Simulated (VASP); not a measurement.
A cell of Tc (hcp) near equilibrium:

```xyz
2
Lattice="1.3725 -2.3772 0.0000 1.3725 2.3772 0.0000 0.0000 0.0000 4.3974" Properties=species:S:1:pos:R:3 pbc="T T T"
Tc     1.3725     0.7924     1.0994
Tc     1.3725    -0.7924     3.2981
```

Method: PBE GGA, VASP's PBE PAW potentials (set 64) (plane waves; VASP).

| run | ΔE (meV/atom) | σxx | σyy | σzz | largest shear component, with its sign (GPa) | largest force (eV/Å) |
|---|---|---|---|---|---|---|
| as it is | 0.0 | 0.84 | 0.84 | 0.78 | 0.00 | 0.000 |
| after one change | -0.2 | -1.25 | -0.55 | -0.21 | 0.00 | 0.003 |
Stress is in GPa, positive when the cell is compressed. The ΔE is within the numerical noise of the k-mesh and basis, so its sign carries no meaning.

Name the change that produced these shifts.
A) atom 1 (Tc) moved by 0.050 Å along z
B) uniaxial strain of +0.5 % along x with the ions relaxed
C) atom 1 (Tc) moved by 0.075 Å along x
D) atom 2 (Tc) moved by -0.200 Å along z

B, uniaxial strain of +0.5 % along x with the ions relaxed
